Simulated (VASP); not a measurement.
Here is the system:

```yaml
crystal:
  lattice:
    - [3.94635, 0.00000, 0.00000]
    - [-1.97318, 3.41764, 0.00000]
    - [0.00000, 0.00000, 7.74206]
  atoms:
    - { symbol: Ce, position: [0.66667, 0.33333, 0.75000] }
    - { symbol: Ce, position: [0.33333, 0.66667, 0.25000] }
    - { symbol: H, position: [0.66667, 0.33333, 0.25000] }
    - { symbol: H, position: [0.33333, 0.66667, 0.75000] }
    - { symbol: Se, position: [0.00000, 0.00000, 0.00000] }
    - { symbol: Se, position: [0.00000, 0.00000, 0.50000] }
```

These are PBEsol GGA, VASP's PBE PAW potentials (set 64) (plane waves; VASP 6.6.1) values and carry that method's errors. Numerical set-up: 400 eV cut-off, 10×10×5 Γ-centred mesh, tetrahedra with Blöchl corrections, potentials Ce H Se.

The cores are frozen, which limits the accuracy of field gradients. Ce's 4f electron is treated without a Hubbard U or spin–orbit coupling; plain GGAs tend to delocalise it too much, and the gradient at Ce depends strongly on its state, so the Ce values are the least certain. The run has a spin-polarised start. Other spin orders were not tried in this run.

Give the principal components of the electric field gradient (V/Å²) and the asymmetry η at each nucleus.

```json
[
 {"atom": "Ce1", "Vxx": "-49.4", "Vyy": "-49.4", "Vzz": "98.8", "η": "0.00"},
 {"atom": "Ce2", "Vxx": "-49.4", "Vyy": "-49.4", "Vzz": "98.8", "η": "0.00"},
 {"atom": "H3", "Vxx": "2.2", "Vyy": "2.2", "Vzz": "-4.5", "η": "0.00"},
 {"atom": "H4", "Vxx": "2.2", "Vyy": "2.2", "Vzz": "-4.5", "η": "0.00"},
 {"atom": "Se5", "Vxx": "-11.6", "Vyy": "-11.6", "Vzz": "23.1", "η": "0.00"},
 {"atom": "Se6", "Vxx": "-11.6", "Vyy": "-11.6", "Vzz": "23.1", "η": "0.00"}
]
```

The structure comes from a computed database's CeHSe entry (P6_3/mmc); how it stands against other phases isn't given here. It was relaxed first, which changed the volume by -8 %.
